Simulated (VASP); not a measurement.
Method: PBE GGA, VASP's PBE PAW potentials (set 64) (plane waves; VASP).

VASP input:

INCAR:
```
# general
SYSTEM  = LaAl
PREC    = Accurate
ENCUT   = 400   # plane-wave cut-off (eV)
LREAL   = .False.   # projection in real space or not
LASPH   = .True.
ICHARG  = 11   # fixed density

# electronic loop
EDIFF   = 1E-7   # SCF stop (eV)
NELM    = 100   # most electronic steps
ALGO    = Normal   # blocked Davidson
LMAXMIX = 6   # l cut-off of mixed one-centre charges

# smearing
ISMEAR  = 0
SIGMA   = 0.05

# functional
GGA     = PE   # PBE

# output
LWAVE   = .False.
LCHARG  = .False.
LORBIT  = 11   # lm-projected
```

POSCAR:
```
LaAl
1
   -0.0000000000     3.2020719566     3.2020719566
    3.2020719566     0.0000000000     3.2020719566
    3.2020719566     3.2020719566     0.0000000000
La Al
1 1
Direct
  1.0000000000   0.0000000000   0.0000000000
  0.5000000000   0.5000000000   0.5000000000
```

### KPOINTS
```
k-points along high-symmetry lines
15
Line-mode
Reciprocal
  0.000000   0.000000   0.000000 ! GAMMA
  0.500000   0.000000   0.500000 ! X

  0.500000   0.000000   0.500000 ! X
  0.625000   0.250000   0.625000 ! U

  0.375000   0.375000   0.750000 ! K
  0.000000   0.000000   0.000000 ! GAMMA

  0.000000   0.000000   0.000000 ! GAMMA
  0.500000   0.500000   0.500000 ! L

  0.500000   0.500000   0.500000 ! L
  0.500000   0.250000   0.750000 ! W

  0.500000   0.250000   0.750000 ! W
  0.500000   0.000000   0.500000 ! X
```

POTCAR, in this order: La Al (PBE.64 set). Program: vasp_std. Read from the step before: CHGCAR.

The run wrote:

**OUTCAR**
```
 ion  position               nearest neighbor table
   1  0.000  0.000  0.000-   2 3.20   2 3.20   2 3.20   2 3.20   2 3.20   2 3.20
   2  0.500  0.500  0.500-   1 3.20   1 3.20   1 3.20   1 3.20   1 3.20   1 3.20
  LATTYP: Found a face centered cubic cell.
 ALAT       =     6.4041439132
 Subroutine PRICEL returns:
 Original cell was already a primitive cell.
 Subroutine GETGRP returns: Found 48 space group operations
The static configuration has the point symmetry O_h .
The dynamic configuration has the point symmetry O_h .
 Subroutine INISYM returns: Found 48 space group operations
   k-points           NKPTS =     90   k-points in BZ     NKDIM =     90   number of bands    NBANDS=     11
   number of dos      NEDOS =    301   number of ions     NIONS =      2
   total plane-waves  NPLWV =  27000
   dimension x,y,z NGX =    30 NGY =   30 NGZ =   30
   dimension x,y,z NGXF=    60 NGYF=   60 NGZF=   60
   ions per type =               1   1
   PREC   = accura    normal or accurate (medium, high low for compatibility)
   ISTART =      0    job   : 0-new  1-cont  2-samecut
   ICHARG =     11    charge: 1-file 2-atom 10-const
   ISPIN  =      1    spin polarized calculation?
   LNONCOLLINEAR =      F non collinear calculations
   LSORBIT =      F    spin-orbit coupling
   INIWAV =      1    electr: 0-lowe 1-rand  2-diag
   ENCUT  =  400.0 eV  29.40 Ry    5.42 a.u.   7.38  7.38  7.38*2*pi/ulx,y,z
...
```

### OSZICAR
```
       N       E                     dE             d eps       ncg     rms          rms(c)
DAV:   1     0.116368998354E+03    0.11637E+03   -0.41484E+03  1980   0.121E+03
DAV:   2     0.864218155026E+00   -0.11550E+03   -0.11384E+03  2924   0.213E+02
DAV:   3    -0.746866283679E+01   -0.83329E+01   -0.80105E+01  2745   0.864E+01
DAV:   4    -0.806842753727E+01   -0.59976E+00   -0.59038E+00  3706   0.198E+01
DAV:   5    -0.809905053778E+01   -0.30623E-01   -0.30573E-01  3101   0.440E+00
DAV:   6    -0.810148104724E+01   -0.24305E-02   -0.24297E-02  3704   0.127E+00
DAV:   7    -0.810159650254E+01   -0.11546E-03   -0.11544E-03  3000   0.238E-01
DAV:   8    -0.810160941483E+01   -0.12912E-04   -0.12912E-04  3704   0.960E-02
DAV:   9    -0.810161003182E+01   -0.61699E-06   -0.61686E-06  2960   0.167E-02
DAV:  10    -0.810161008637E+01   -0.54549E-07   -0.54083E-07  3477   0.651E-03
   1 F= -.81016101E+01 E0= -.81009047E+01  d E =-.141072E-02
```

**OUTCAR**
```
 val. band max:        5.5244679876   @ k =   0.1786   0.1786   0.1786

 cond. band min:       5.5762673968   @ k =   0.3482   0.3482   0.6964



 k-point     1 :       0.0000    0.0000    0.0000
  band No.  band energies     occupation
      1     -27.2210      2.00000
      2     -10.7794      2.00000
      3     -10.7794      2.00000
      4     -10.7794      2.00000
      5      -0.2835      2.00000
      6       6.6233      0.00000
      7       6.6233      0.00000
      8       6.6233      0.00000
      9       6.7125      0.00000
     10       6.7125      0.00000
     11       6.7125      0.00000

 k-point     2 :       0.0357    0.0000    0.0357
  band No.  band energies     occupation
      1     -27.2207      2.00000
      2     -10.7832      2.00000
      3     -10.7807      2.00000
      4     -10.7807      2.00000
      5      -0.2594      2.00000
      6       6.5448      0.00000
      7       6.5448      0.00000
      8       6.5792      0.00000
      9       6.5805      0.00000
     10       6.8007      0.00000
     11       6.8014      0.00000

 k-point     3 :       0.0714    0.0000    0.0714
  band No.  band energies     occupation
      1     -27.2197      2.00000
      2     -10.7944      2.00000
      3     -10.7845      2.00000
      4     -10.7845      2.00000
      5      -0.1887      2.00000
      6       6.2707      0.00000
      7       6.4493      0.00000
      8       6.4493      0.00000
      9       6.4686      0.00000
     10       6.9240      0.00000
     11       6.9273      0.00000

 k-point     4 :       0.1071    0.0000    0.1071
  band No.  band energies     occupation
      1     -27.2181      2.00000
      2     -10.8121      2.00000
      3     -10.7906      2.00000
      4     -10.7906      2.00000
      5      -0.0755      2.00000
      6       5.8936      0.00000
      7       6.3178      0.00000
      8       6.3715      0.00000
      9       6.3715      0.00000
     10       7.0418      0.00000
...
```

The density is held fixed in this step, so its total energy and stress have no physical meaning. The crystal is a metal in this run: bands cross the Fermi level, and the "val. band max" and "cond. band min" are only the nearest filled and empty levels on the sampled path, not the edges of a gap.

The structure was generated: LaAl was put into the rock salt type (Fm-3m), which need not be its known phase. It was relaxed first, which changed the volume by -26 %.
